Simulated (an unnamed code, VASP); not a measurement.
# Mo (S3(112) boundary in bcc Mo) in two plane-wave programs

One calculation is typed for both programs; each brings its own data sets. How far apart do they land? Of the first pair: The structure shown is the start of the unnamed-code relaxation below; VASP solves that cell, so the two are compared at the walk's first step.

Method: plane waves, with VASP 6.6.1 beside it; PBE, in the unnamed code.

## (1) The starting structure

The cell holds 15 atoms: 15 Mo. Its edges and angles: a = 2.725 Å, b = 4.451 Å, c = 28.987 Å, α = 90.0°, β = 90.0°, γ = 90.0°. It derives from Mo. As first built, before any earlier steps moved the atoms or strained the cell (in the runner's words): plane [1, 1, 2]; removed 1; opened 0. Vacuum lies along c.

## (2) the unnamed code: relaxation, PBE

The unnamed code runs on its PAW soft_1 files.

The two programs are compared at the cell with which this relaxation starts, whose forces are those of its first step.

The input, input.yaml:

```yaml
crystal:
  lattice:
    - [2.7253819457, 0.0, 0.0]
    - [0.0, 4.4505300808, 0.0]
    - [0.0, 0.0, 28.9866031814]
  atoms:
    - { symbol: Mo, position: [0.9999999999, 0.0, 0.1724934781] }
    - { symbol: Mo, position: [0.3333333333, 0.5, 0.2168159315] }
    - { symbol: Mo, position: [0.6666666666, 0.0, 0.261138385] }
    - { symbol: Mo, position: [1.0, 0.5, 0.3054608384] }
    - { symbol: Mo, position: [0.3333333333, 0.0, 0.3497832919] }
    - { symbol: Mo, position: [0.6666666667, 0.5, 0.3941057453] }
    - { symbol: Mo, position: [0.0, 0.0, 0.4384281987] }
    - { symbol: Mo, position: [0.6666666667, 0.5, 0.4827506522] }
    - { symbol: Mo, position: [0.3333333333, 0.0, 0.5270731056] }
    - { symbol: Mo, position: [1.0, 0.5, 0.5713955591] }
    - { symbol: Mo, position: [0.6666666666, 0.0, 0.6157180125] }
    - { symbol: Mo, position: [0.3333333333, 0.5, 0.660040466] }
    - { symbol: Mo, position: [0.9999999999, 0.0, 0.7043629194] }
    - { symbol: Mo, position: [0.6666666666, 0.5, 0.7486853729] }
    - { symbol: Mo, position: [0.3333333332, 0.0, 0.7930078263] }
kpoints:
  mp_grid: { grid: [9, 5, 1] }
hamiltonian:
  xc: pbe
  pseudopotentials: { kind: paw, paw: { folder: soft_1 } }
scf:
  occupations: { method: fermi_dirac, width: 0.1 }
relax:
  f_tol: 0.03
  max_steps: 80
  constraints: [{ sites: [0, 1, 2] }]
```

Command:

```console
> dft run input.yaml --threads 8 --pin off --max-ram 15360MiB --backend cpu --events-out ev --progress --plain --runs-dir out
```

Numbers of over 12 decimals in the logs are rounded to 6 here.

What it wrote:

```text
Engine: dft, x86_64-unknown-linux-gnu
Pseudopotentials: kind: paw
Pseudopotential: Mo, paw, valence charge 14, recommended cutoff 420 eV (normal), soft_1/Mo.paw
Functional definition: PBE
  parameter kappa = 0.804
  parameter beta = 0.066725
  exchange = pbe_x(kappa = kappa, mu = beta*pi^2/3)
  correlation = pbe_c(beta = beta)
Crystal: 15 atoms, lattice volume = 351.590 Å³
Basis set: ecut = 420 eV, 6951 PW (Γ), exchange–correlation on 40×60×400 points (8 copies of the dense FFT grid, shifted against one another)
Bands: 126, of which v1, the nominal top of the filled ones, is band 105 counted from 1 (104 counted from 0)
Symmetry: 2 space group operations
Space group: Pm (ITA 6), of the structure as read, at distance tolerance 7.1e-5 Å
k-points: 15 of 45 (time reversal used)
Non-local potential: Mo, projectors of the file, l = 0: 3, l = 1: 2, l = 2: 2, l = 3: 1
PAW form: soft (Blöchl's): semilocal exchange-correlation on the pseudo side does not see the compensation charge
PAW one-centre angular grid: Mo, 590 points (default); XC on 64 Gauss nodes
Initial density: superposition of atomic densities (neutral atoms: chi_scale 0, normalization atom)
Initial wavefunctions: pseudopotential atomic-orbital guess
Functional: x = pbe(κ = 0.804, μ = 0.219515), c = pbe(β = 0.066725)
SCF iter   1: F=—  HF=-74347.633350 eV  |F-HF|=—  |Δ(HF+E_count)|=         —  Δρ=8.90e-2  dr2=1.82e2  ethr=3.10e-3  ⟨swp⟩=8.2  Hψ=8496  notcnv=0
preconditioner: auto → LDOS  [metal: Δε(μ)=0.008 eV  Ē_g=4.520 eV  σ=0.100 eV  W_gap=0.02  n_scr=78 (ndim 8)  ℏωp=18.8 eV  f_vac=0.281  D(μ)=8.92/eV (n_scr^D=48)  β→1.0]
SCF iter   2: F=—  HF=-74344.795242 eV  |F-HF|=—  |Δ(HF+E_count)|=    2.84e0  Δρ=7.76e-2  dr2=2.34e2  ethr=3.10e-3  ⟨swp⟩=7.0  Hψ=5897  notcnv=0  defer=6
SCF iter   3: F=—  HF=-74335.839023 eV  |F-HF|=—  |Δ(HF+E_count)|=    8.96e0  Δρ=1.27e-2  dr2=3.41e0  ethr=3.10e-3  ⟨swp⟩=5.8  Hψ=5605  notcnv=0  defer=2
SCF iter   4: F=—  HF=-74335.724427 eV  |F-HF|=—  |Δ(HF+E_count)|=   1.15e-1  Δρ=4.30e-3  dr2=1.18e-1  ethr=1.62e-3  ⟨swp⟩=3.4  Hψ=3304  notcnv=0
SCF iter   5: F=—  HF=-74335.701091 eV  |F-HF|=—  |Δ(HF+E_count)|=   2.33e-2  Δρ=1.69e-3  dr2=7.74e-2  ethr=5.64e-5  ⟨swp⟩=3.7  Hψ=4080  notcnv=0  defer=1
SCF iter   6: F=—  HF=-74335.701348 eV  |F-HF|=—  |Δ(HF+E_count)|=   2.57e-4  Δρ=6.12e-4  dr2=4.94e-3  ethr=3.69e-5  ⟨swp⟩=1.1  Hψ=1985  notcnv=0
SCF iter   7: F=—  HF=-74335.701194 eV  |F-HF|=—  |Δ(HF+E_count)|=   1.54e-4  Δρ=2.39e-4  dr2=9.51e-4  ethr=2.35e-6  ⟨swp⟩=2.1  Hψ=2520  notcnv=0
SCF iter   8: F=—  HF=-74335.701305 eV  |F-HF|=—  |Δ(HF+E_count)|=   1.10e-4  Δρ=1.30e-4  dr2=1.02e-4  ethr=4.53e-7  ⟨swp⟩=2.5  Hψ=2495  notcnv=0
SCF iter   9: F=—  HF=-74335.701304 eV  |F-HF|=—  |Δ(HF+E_count)|=   8.70e-7  Δρ=5.81e-5  dr2=6.28e-5  ethr=4.87e-8  ⟨swp⟩=2.2  Hψ=2818  notcnv=0
SCF iter  10: F=-74335.701300 eV  HF=-74335.701302 eV  |F-HF|=1.94e-6  |Δ(HF+E_count)|=   1.52e-6  Δρ=1.82e-5  dr2=2.66e-6  ethr=1.07e-8  ⟨swp⟩=3.5  Hψ=7038  notcnv=0
SCF 1 converged in 10 iterations: F = -74335.701300 eV  dr2 = 2.66e-6
  greatest PAW one-centre occupation: 0.999 electrons in one spin orbital (limit 2), on the Mo atom at site 10 (counted from 0), in its partial waves of l = 0
relax step   1: F+E_penalty+E_count = -74335.70130022 eV  Δ(F+E_penalty+E_count) = +0.000e0 eV  max|allowed force component| = 1.537e0 eV/Å  Δτ_max = 0.0000 Å  (10 SCF iters, dr2 threshold 2.25e-5 eV, accepted)
[...]
relax step   2: F+E_penalty+E_count = -74335.91957915 eV  Δ(F+E_penalty+E_count) = -2.183e-1 eV  max|allowed force component| = 1.052e0 eV/Å  Δτ_max = 0.1950 Å  (6 SCF iters, dr2 threshold 1.00e-4 eV, accepted)
[...]
relax step   3: F+E_penalty+E_count = -74335.99785539 eV  Δ(F+E_penalty+E_count) = -7.828e-2 eV  max|allowed force component| = 1.701e-1 eV/Å  Δτ_max = 0.1918 Å  (6 SCF iters, dr2 threshold 6.92e-5 eV, accepted)
[...]
relax step   4: F+E_penalty+E_count = -74335.98360868 eV  Δ(F+E_penalty+E_count) = +1.425e-2 eV  max|allowed force component| = 3.305e-1 eV/Å  Δτ_max = 0.1447 Å  (7 SCF iters, dr2 threshold 1.81e-6 eV, rejected (line search))
[...]
relax step   5: F+E_penalty+E_count = -74336.00434229 eV  Δ(F+E_penalty+E_count) = -6.487e-3 eV  max|allowed force component| = 2.363e-2 eV/Å  Δτ_max = 0.0355 Å  (8 SCF iters, accepted)
SCF converged after 8 iterations
Free energy (F): -74336.004342 eV
Harris-Foulkes:  -74336.004342 eV  (|F-HF|=2.29e-8)
Internal energy: -74335.632481 eV  (E = F + TS)
E sigma→0 (E₀):  -74335.818412 eV
Entropy (-TS):   -0.371861 eV (-24.791 meV/atom)
Fermi energy:    12.710437 eV
--- Per-component energies (eV) ---
  E_band       = -2555.496428
  E_kinetic    = 6323.028418
  E_local      = -182567.186296  (includes V_loc(G=0)·N_el)
  E_nonlocal   = 2227.553920
  E_hartree    = 88573.146362
  E_xc         = -2637.204654
  E_vxc        = -3287.121605  (∫ρ·V_xc dr)
  E_paw        = -48178.252345  (= ΣΔE_a)
  E_vpaw       = -2398.040710  (= ΣTr[D̂ρ^β])
  E_aug_tail   = 0.000729  (compensation charges beyond the density's cutoff)
  E_ewald      = 61923.281383
  E_smearing   = -0.371861  (= −TS)
  E_closure    = -0.000000  (closes the sum)
  Σ components = -74336.004342   (vs F -74336.004342, Δ=0.00e0)
--- Forces (eV/Å), atoms counted from 1 ---
  atom   1  Mo    -0.05786446     0.00000000     1.48146388
  atom   2  Mo    -0.20932585    -0.00000000    -0.91339478
  atom   3  Mo     0.28594496     0.00000000    -0.55676355
  atom   4  Mo    -0.00485468    -0.00000000     0.00246294
  atom   5  Mo     0.00501739     0.00000000     0.01059085
  atom   6  Mo    -0.00716054     0.00000000    -0.02362906
  atom   7  Mo     0.00456623    -0.00000000    -0.01287475
  atom   8  Mo    -0.00678365     0.00000000     0.02130465
  atom   9  Mo    -0.00081176     0.00000000    -0.00603298
  atom  10  Mo    -0.01639201    -0.00000000     0.01764866
  atom  11  Mo     0.00564138    -0.00000000     0.01220282
  atom  12  Mo    -0.01114117    -0.00000000    -0.00328446
  atom  13  Mo     0.00536721    -0.00000000    -0.02273795
  atom  14  Mo     0.00420053    -0.00000000    -0.00682188
  atom  15  Mo     0.00358270     0.00000000    -0.00016701
  max |Σ_I F_I| component: 3.26e-5 eV/Å
--- Relaxed structure (5 steps of the walk, 4 accepted, 0 SCFs on fresh bases) ---
  F+E_penalty+E_count = -74336.00434229 eV   max|allowed force component| = 2.363e-2 eV/Å
  atoms:
    - { symbol: Mo, position: [1.000000, 0.0, 0.1724934781] }
    - { symbol: Mo, position: [0.3333333333, 0.5, 0.2168159315] }
    - { symbol: Mo, position: [0.6666666666, 0.0, 0.261138385] }
    - { symbol: Mo, position: [0.993162, 0.5, 0.305105] }
    - { symbol: Mo, position: [0.331413, 0, 0.350799] }
    - { symbol: Mo, position: [0.656099, 0.5, 0.393838] }
    - { symbol: Mo, position: [0.00242163, 0, 0.441030] }
    - { symbol: Mo, position: [0.654918, 0.5, 0.488819] }
    - { symbol: Mo, position: [0.331900, 0, 0.531877] }
    - { symbol: Mo, position: [0.986032, 0.5, 0.576905] }
    - { symbol: Mo, position: [0.661945, 0, 0.620575] }
    - { symbol: Mo, position: [0.332096, 0.5, 0.666747] }
    - { symbol: Mo, position: [1.006885, 0, 0.711257] }
    - { symbol: Mo, position: [0.648159, 0.5, 0.756300] }
    - { symbol: Mo, position: [0.312082, 0, 0.793776] }
```

Elapsed: 69 s, on 8 threads of Intel Xeon at 2.50GHz (Skylake/Cascade Lake), shared host; peak memory 1.9 GiB.

Reading the cycles: dr2 is the Hartree energy of the density residual (eV), the measure of convergence; HF is the Harris–Foulkes estimate of the energy, which meets the free energy F at convergence.

(Part 1 of 2 ends here.)

[Lines on the potential files, build, host, timing and source positions are cut from VASP's logs without a mark.]

[Logs are printed without paths, hosts, clocks, repeated set-up lines and the standing remarks that a program may print on its own settings, such as how far it seeks lower states.]

[Hosts, paths, dates, database ids (printed as entryN), source tags and the programs' standing remarks are cut or masked in the printed files.]

[VASP runs that did not converge can be left out without a line of their own.]
